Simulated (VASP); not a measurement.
These are PBEsol GGA, VASP's PBE PAW potentials (set 64) (plane waves; VASP) values and carry that method's errors.

VASP ran on this input.

File POSCAR:
```
Te2W
1
    3.4957068593     0.0000000000     0.0000000000
   -1.7478534296     3.0273711551     0.0000000000
    0.0000000000     0.0000000000    14.0498092149
Te W
4 2
Direct
  0.3333330000   0.6666670000   0.8793118548
  0.6666670000   0.3333330000   0.1206881452
  0.6666670000   0.3333330000   0.3793118548
  0.3333330000   0.6666670000   0.6206881452
  0.3333330000   0.6666670000   0.2500000000
  0.6666670000   0.3333330000   0.7500000000
```

KPOINTS:
```
K-points
0
G
  17 17 4
0 0 0
```

INCAR:
```
! general
SYSTEM  = Te2W
PREC    = Accurate
ENCUT   = 400
LREAL   = F
LASPH   = T
NBANDS  = 93

! electronic loop
EDIFF   = 1E-7
NELM    = 100
ALGO    = Normal
LMAXMIX = 6

! smearing
ISMEAR  = 0
SIGMA   = 0.01

! functional
GGA     = PS

! output
LWAVE   = F
LCHARG  = F
NEDOS   = 1001

! other
LOPTICS = T
CSHIFT  = 0.1
```

POTCAR, in this order: Te W_sv (PBE.64 set). Program: vasp_std.

The resulting files:

File OSZICAR:
```
       N       E                     dE             d eps       ncg     rms          rms(c)
DAV:   1     0.445262947983E+03    0.44526E+03   -0.17751E+04 19102   0.428E+02
DAV:   2    -0.152153077185E+02   -0.46048E+03   -0.43744E+03 20726   0.160E+02
DAV:   3    -0.432865077113E+02   -0.28071E+02   -0.27369E+02 21891   0.433E+01
DAV:   4    -0.436819648095E+02   -0.39546E+00   -0.39510E+00 21332   0.501E+00
DAV:   5    -0.436893641783E+02   -0.73994E-02   -0.73986E-02 21751   0.704E-01    0.283E+01
DAV:   6    -0.426077799501E+02    0.10816E+01   -0.11718E+00 20939   0.444E+00    0.124E+01
DAV:   7    -0.424827414977E+02    0.12504E+00   -0.85218E-01 20096   0.253E+00    0.498E+00
DAV:   8    -0.422432558819E+02    0.23949E+00   -0.31413E-01 20278   0.192E+00    0.111E+00
DAV:   9    -0.422413461235E+02    0.19098E-02   -0.36492E-02 21016   0.424E-01    0.789E-01
DAV:  10    -0.422412619376E+02    0.84186E-04   -0.94080E-04 22030   0.977E-02    0.389E-01
DAV:  11    -0.422411712918E+02    0.90646E-04   -0.11381E-04 21112   0.274E-02    0.132E-01
DAV:  12    -0.422411694543E+02    0.18376E-05   -0.15621E-05 21133   0.123E-02    0.682E-02
DAV:  13    -0.422411722564E+02   -0.28022E-05   -0.76293E-06 20567   0.570E-03    0.147E-02
DAV:  14    -0.422411722741E+02   -0.17680E-07   -0.19304E-07 21228   0.109E-03
   1 F= -.42241172E+02 E0= -.42241172E+02  d E =-.309192E-43
 imaginary and real dielectric function
```

OUTCAR:
```
------------------------ aborting loop because EDIFF is reached ----------------------------------------
  FORCE on cell =-STRESS in cart. coord.  units (eV):
  Direction    XX          YY          ZZ          XY          YZ          ZX
  --------------------------------------------------------------------------------------
  Total        0.0341607      0.0341607     -0.0576999      0.0000000      0.0000000     -0.0000000
  in kB        0.3680999      0.3680999     -0.6217487      0.0000000      0.0000000     -0.0000000
  external PRESSURE =       0.0381504 kB  Pullay stress =       0.0000000 kB
  volume of cell :      148.69
      direct lattice vectors                 reciprocal lattice vectors
     3.495706859  0.000000000  0.000000000     0.286065177  0.165159795  0.000000000
    -1.747853430  3.027371155  0.000000000     0.000000000  0.330319590  0.000000000
     0.000000000  0.000000000 14.049809215     0.000000000  0.000000000  0.071175344
  FREE ENERGIE OF THE ION-ELECTRON SYSTEM (eV)
  ---------------------------------------------------
  free  energy   TOTEN  =       -42.2411722741 eV

  energy  without entropy=      -42.2411722741  energy(sigma->0) =      -42.24117227

 plasma frequency squared (from intraband transitions) (eV^2)
  --------------------------------------------------------------------------------------
       0.000       0.000       0.000
       0.000       0.000       0.000
       0.000       0.000       0.000

 plasma frequency squared (from interband transitions, int dw w eps(2)(w)) (eV^2)
  --------------------------------------------------------------------------------------
     444.450       0.000       0.000      -0.000       0.000      -0.000
       0.000       0.000     444.450       0.000      -0.000      -0.000
       0.000       0.000      -0.000       0.000     450.282       0.000
```
(Selected blocks of OUTCAR.)

Without a dispersion term in the relaxation, distances and binding between the weakly bound layers, chains or molecules are unreliable, and so is what depends on them.

The structure comes from a computed database's Te2W entry (P6_3/mmc); how it stands against other phases isn't given here. It was relaxed first, which changed the volume by -9 %.
